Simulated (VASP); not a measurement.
Computed with r2SCAN meta-GGA, VASP's PBE PAW potentials (set 64) (plane waves; VASP).

A VASP calculation is set up with these files.

INCAR:
```
! general
SYSTEM =HfC(100) slab
PREC   =Normal
ENCUT  =450   ! plane-wave cut-off (eV)
LREAL  =.False.   ! projection in real space or not
LASPH  =.True.   ! aspherical one-centre terms

! electronic loop
EDIFF  =1E-5   ! SCF stop (eV)
NELM   =100   ! most electronic steps
NELMIN =4
ALGO   =Normal
LMAXMIX=6   ! l cut-off of mixed one-centre charges
LMIXTAU=.True.

! smearing
ISMEAR =1   ! Methfessel-Paxton
SIGMA  =0.1

! functional
METAGGA=R2SCAN

! ions
IBRION =2   ! conjugate gradients
NSW    =50   ! most ionic steps
ISIF   =2   ! forces and stress, cell fixed
EDIFFG =-0.03   ! ionic stop

! output
LWAVE  =.True.
LCHARG =.False.

! other
LDIPOL =.True.
IDIPOL =3
DIPOL  =0.5 0.5 0.5
```

**POSCAR**
```
HfC(100) slab
1
    3.2770369730    -0.0000000000    -0.0000000000
   -0.0000000000     3.2770369730     0.0000000000
    0.0000000000     0.0000000000    24.2508576580
Hf C
4 4
Direct
  0.0000000000   0.5000000000   0.3566720000
  0.5000000000   0.0000000000   0.4522240000
  0.0000000000   0.5000000000   0.5477760000
  0.5000000000   0.0000000000   0.6433280000
  0.0000000000   0.5000000000   0.4522240000
  0.5000000000   0.0000000000   0.3566720000
  0.0000000000   0.5000000000   0.6433280000
  0.5000000000   0.0000000000   0.5477760000
```

KPOINTS:
```
Automatic mesh
0
Gamma
8 8 1
0 0 0
```

POTCAR, in this order: Hf_pv C (PBE.64 set). Program: vasp_std.

What VASP printed:

**OSZICAR**
```
...
DAV:  34    -0.226705352996E+03   -0.16753E-03   -0.50865E-04  1165   0.156E-01    0.229E-01
DAV:  35    -0.226703616581E+03    0.17364E-02   -0.44971E-04  1038   0.157E-01    0.207E-01
DAV:  36    -0.226703425533E+03    0.19105E-03   -0.45574E-05  1035   0.432E-02    0.205E-01
DAV:  37    -0.226703501823E+03   -0.76290E-04   -0.74337E-06   722   0.192E-02    0.205E-01
DAV:  38    -0.226705372349E+03   -0.18705E-02   -0.40301E-04   994   0.151E-01    0.217E-01
DAV:  39    -0.226704896870E+03    0.47548E-03   -0.31832E-05   758   0.409E-02    0.216E-01
DAV:  40    -0.226704755011E+03    0.14186E-03   -0.12433E-05   671   0.282E-02    0.215E-01
DAV:  41    -0.226702751219E+03    0.20038E-02   -0.29618E-03   990   0.348E-01    0.196E-01
DAV:  42    -0.226702411735E+03    0.33948E-03   -0.58289E-04   994   0.159E-01    0.202E-01
DAV:  43    -0.226702412388E+03   -0.65336E-06   -0.19260E-05   915   0.179E-02
   1 F= -.22670241E+03 E0= -.22670208E+03  d E =-.226702E+03
       N       E                     dE             d eps       ncg     rms          rms(c)
DAV:   1    -0.226625596684E+03    0.76815E-01   -0.35081E+01   990   0.336E+01    0.731E+00
DAV:   2    -0.226780055176E+03   -0.15446E+00   -0.17271E+00  1191   0.714E+00    0.188E+00
DAV:   3    -0.226798074895E+03   -0.18020E-01   -0.72547E-02  1174   0.166E+00    0.119E+00
DAV:   4    -0.226805196403E+03   -0.71215E-02   -0.12997E-02  1159   0.647E-01    0.622E-01
DAV:   5    -0.226806076627E+03   -0.88022E-03   -0.55809E-03  1107   0.432E-01    0.176E-01
DAV:   6    -0.226807206588E+03   -0.11300E-02   -0.19519E-03  1098   0.266E-01    0.813E-02
DAV:   7    -0.226807338917E+03   -0.13233E-03   -0.10274E-03   996   0.192E-01    0.441E-02
DAV:   8    -0.226807431454E+03   -0.92536E-04   -0.25248E-04   884   0.104E-01    0.262E-02
DAV:   9    -0.226807600439E+03   -0.16898E-03   -0.44970E-05  1006   0.453E-02    0.846E-03
DAV:  10    -0.226807882681E+03   -0.28224E-03   -0.25208E-05   705   0.301E-02    0.595E-03
DAV:  11    -0.226807977805E+03   -0.95124E-04   -0.29592E-05   791   0.343E-02    0.549E-03
DAV:  12    -0.226808187354E+03   -0.20955E-03   -0.16841E-05   819   0.232E-02    0.374E-03
DAV:  13    -0.226808167509E+03    0.19845E-04   -0.21430E-06   700   0.117E-02    0.397E-03
DAV:  14    -0.226808179653E+03   -0.12144E-04   -0.60202E-07   727   0.471E-03    0.407E-03
DAV:  15    -0.226808179711E+03   -0.58187E-07   -0.10423E-07   507   0.164E-03
   2 F= -.22680818E+03 E0= -.22680825E+03  d E =-.105767E+00
       N       E                     dE             d eps       ncg     rms          rms(c)
DAV:   1    -0.226808293344E+03   -0.11369E-03   -0.27478E-02   994   0.992E-01    0.231E-01
DAV:   2    -0.226808386367E+03   -0.93023E-04   -0.14043E-03  1120   0.218E-01    0.574E-02
DAV:   3    -0.226808332047E+03    0.54319E-04   -0.79095E-05  1151   0.551E-02    0.373E-02
DAV:   4    -0.226808403705E+03   -0.71658E-04   -0.21449E-05   708   0.318E-02    0.180E-02
DAV:   5    -0.226808389747E+03    0.13958E-04   -0.87532E-06   650   0.215E-02    0.521E-03
DAV:   6    -0.226808425534E+03   -0.35787E-04   -0.47367E-06   631   0.170E-02    0.415E-03
DAV:   7    -0.226808451414E+03   -0.25880E-04   -0.24701E-06   625   0.140E-02    0.168E-03
DAV:   8    -0.226808461884E+03   -0.10469E-04   -0.11651E-06   591   0.819E-03    0.165E-03
DAV:   9    -0.226808454925E+03    0.69586E-05   -0.89980E-07   590   0.671E-03
   3 F= -.22680845E+03 E0= -.22680859E+03  d E =-.106043E+00
       N       E                     dE             d eps       ncg     rms          rms(c)
DAV:   1    -0.226808516250E+03   -0.54366E-04   -0.94286E-01   990   0.599E+00    0.998E-01
DAV:   2    -0.226809865990E+03   -0.13497E-02   -0.39330E-02  1006   0.111E+00    0.563E-01
DAV:   3    -0.226811085605E+03   -0.12196E-02   -0.13478E-03  1242   0.265E-01    0.345E-01
DAV:   4    -0.226812146603E+03   -0.10610E-02   -0.61530E-04  1035   0.161E-01    0.121E-01
DAV:   5    -0.226812669554E+03   -0.52295E-03   -0.42768E-04  1050   0.123E-01    0.387E-02
DAV:   6    -0.226812825337E+03   -0.15578E-03   -0.91690E-05  1057   0.596E-02    0.187E-02
DAV:   7    -0.226812890003E+03   -0.64665E-04   -0.92060E-06   744   0.206E-02    0.909E-03
DAV:   8    -0.226812896452E+03   -0.64490E-05   -0.64994E-06   784   0.173E-02
   4 F= -.22681290E+03 E0= -.22681308E+03  d E =-.444153E-02
       N       E                     dE             d eps       ncg     rms          rms(c)
DAV:   1    -0.226801082205E+03    0.11808E-01   -0.31767E+00   990   0.110E+01    0.187E+00
DAV:   2    -0.226808599736E+03   -0.75175E-02   -0.13179E-01  1004   0.202E+00    0.103E+00
DAV:   3    -0.226812194197E+03   -0.35945E-02   -0.45482E-03  1274   0.487E-01    0.625E-01
DAV:   4    -0.226814391369E+03   -0.21972E-02   -0.18953E-03  1035   0.284E-01    0.212E-01
DAV:   5    -0.226815422070E+03   -0.10307E-02   -0.13117E-03  1025   0.219E-01    0.711E-02
DAV:   6    -0.226815657602E+03   -0.23553E-03   -0.30358E-04  1168   0.110E-01    0.326E-02
DAV:   7    -0.226815810924E+03   -0.15332E-03   -0.34175E-05   915   0.412E-02    0.164E-02
DAV:   8    -0.226815837181E+03   -0.26257E-04   -0.14860E-05   799   0.243E-02    0.736E-03
DAV:   9    -0.226815876535E+03   -0.39355E-04   -0.14289E-05   658   0.251E-02    0.280E-03
DAV:  10    -0.226815887010E+03   -0.10474E-04   -0.30717E-06   697   0.126E-02    0.284E-03
DAV:  11    -0.226815901463E+03   -0.14453E-04   -0.19874E-06   593   0.862E-03    0.225E-03
DAV:  12    -0.226815949041E+03   -0.47579E-04   -0.85637E-06   658   0.161E-02    0.373E-03
DAV:  13    -0.226815948810E+03    0.23075E-06   -0.20464E-06   717   0.103E-02
   5 F= -.22681595E+03 E0= -.22681619E+03  d E =-.749389E-02
       N       E                     dE             d eps       ncg     rms          rms(c)
DAV:   1    -0.226816404169E+03   -0.45513E-03   -0.60345E-01   990   0.438E+00    0.752E-01
DAV:   2    -0.226814994437E+03    0.14097E-02   -0.14746E-02  1084   0.680E-01    0.353E-01
DAV:   3    -0.226817422922E+03   -0.24285E-02   -0.19862E-03  1023   0.248E-01    0.177E-01
DAV:   4    -0.226817610339E+03   -0.18742E-03   -0.54492E-04   998   0.135E-01    0.769E-02
DAV:   5    -0.226818201292E+03   -0.59095E-03   -0.33659E-04   996   0.114E-01    0.284E-02
DAV:   6    -0.226817713000E+03    0.48829E-03   -0.11991E-04   914   0.766E-02    0.121E-02
DAV:   7    -0.226817679206E+03    0.33794E-04   -0.21321E-05   685   0.339E-02    0.626E-03
DAV:   8    -0.226817701513E+03   -0.22307E-04   -0.53048E-06   721   0.165E-02    0.394E-03
DAV:   9    -0.226817671266E+03    0.30246E-04   -0.62080E-06   650   0.201E-02    0.219E-03
DAV:  10    -0.226817660591E+03    0.10675E-04   -0.26275E-06   609   0.136E-02    0.183E-03
DAV:  11    -0.226817663057E+03   -0.24656E-05   -0.13675E-07   604   0.286E-03
   6 F= -.22681766E+03 E0= -.22681765E+03  d E =-.171425E-02
       N       E                     dE             d eps       ncg     rms          rms(c)
DAV:   1    -0.226817341841E+03    0.31875E-03   -0.36822E-01   990   0.342E+00    0.596E-01
DAV:   2    -0.226816384860E+03    0.95698E-03   -0.91799E-03  1056   0.539E-01    0.278E-01
DAV:   3    -0.226817982143E+03   -0.15973E-02   -0.12553E-03  1014   0.198E-01    0.140E-01
DAV:   4    -0.226818221801E+03   -0.23966E-03   -0.36807E-04  1011   0.112E-01    0.605E-02
DAV:   5    -0.226818482683E+03   -0.26088E-03   -0.20990E-04   938   0.922E-02    0.231E-02
DAV:   6    -0.226818096564E+03    0.38612E-03   -0.78792E-05   917   0.626E-02    0.104E-02
DAV:   7    -0.226818070976E+03    0.25588E-04   -0.14675E-05   689   0.280E-02    0.541E-03
DAV:   8    -0.226818099136E+03   -0.28160E-04   -0.34998E-06   718   0.134E-02    0.330E-03
DAV:   9    -0.226818114886E+03   -0.15751E-04   -0.39159E-06   620   0.149E-02    0.201E-03
DAV:  10    -0.226818087575E+03    0.27311E-04   -0.19010E-06   612   0.104E-02    0.173E-03
DAV:  11    -0.226818093675E+03   -0.60996E-05   -0.17967E-07   601   0.290E-03
   7 F= -.22681809E+03 E0= -.22681787E+03  d E =-.214486E-02
```

**OUTCAR**
```
------------------------ aborting loop because EDIFF is reached ----------------------------------------
  FORCE on cell =-STRESS in cart. coord.  units (eV):
  Direction    XX          YY          ZZ          XY          YZ          ZX
  --------------------------------------------------------------------------------------
  Total       -4.5391383     -4.5391383     -0.1179934      0.0000000      0.0000000      0.0000000
  in kB      -27.9250661    -27.9250661     -0.7259027      0.0000000      0.0000000      0.0000000
  external PRESSURE =     -18.8586783 kB  Pullay stress =       0.0000000 kB
  volume of cell :      260.43
      direct lattice vectors                 reciprocal lattice vectors
     3.277036973  0.000000000  0.000000000     0.305153713  0.000000000  0.000000000
     0.000000000  3.277036973  0.000000000     0.000000000  0.305153713  0.000000000
     0.000000000  0.000000000 24.250857658     0.000000000  0.000000000  0.041235655
 POSITION                                       TOTAL-FORCE (eV/Angst)
 -----------------------------------------------------------------------------------
      0.00000      1.63852      8.73625         0.000000      0.000000     -0.016605
      1.63852      0.00000     10.98464        -0.000000      0.000000      0.021152
      0.00000      1.63852     13.26621        -0.000000      0.000000     -0.021152
      1.63852      0.00000     15.51461        -0.000000      0.000000      0.016605
      0.00000      1.63852     10.96024        -0.000000      0.000000     -0.027305
      1.63852      0.00000      8.65407        -0.000000      0.000000      0.011033
      0.00000      1.63852     15.59679        -0.000000      0.000000     -0.011033
      1.63852      0.00000     13.29061        -0.000000     -0.000000      0.027305
 -----------------------------------------------------------------------------------
    total drift:                                0.000000      0.000000      0.000000
  FREE ENERGIE OF THE ION-ELECTRON SYSTEM (eV)
  ---------------------------------------------------
  free  energy   TOTEN  =      -226.8180936750 eV

  energy  without entropy=     -226.8174184119  energy(sigma->0) =     -226.81786859

 reached required accuracy - stopping structural energy minimisation
```
(Selected blocks of OUTCAR.)

CONTCAR:
```
HfC(100) slab
   1.00000000000000
     3.2770369730000000    0.0000000000000000    0.0000000000000000
     0.0000000000000000    3.2770369730000000    0.0000000000000000
     0.0000000000000000    0.0000000000000000   24.2508576580000010
  Hf              C
     4     4
Direct
     0.0000000000000000    0.5000000000000000    0.3602448652082254
     0.5000000000000000    0.0000000000000000    0.4529589515273318
     0.0000000000000000    0.5000000000000000    0.5470410484726681
     0.5000000000000000    0.0000000000000000    0.6397551347917745
     0.0000000000000000    0.5000000000000000    0.4519528697320502
     0.5000000000000000    0.0000000000000000    0.3568563375078098
     0.0000000000000000    0.5000000000000000    0.6431436624921902
     0.5000000000000000    0.0000000000000000    0.5480471302679499
```

Only the ions were relaxed. The cell was held fixed, so an in-plane stress remains.

The cell is a thin slab with vacuum, built from HfC (rock salt): (100) face.
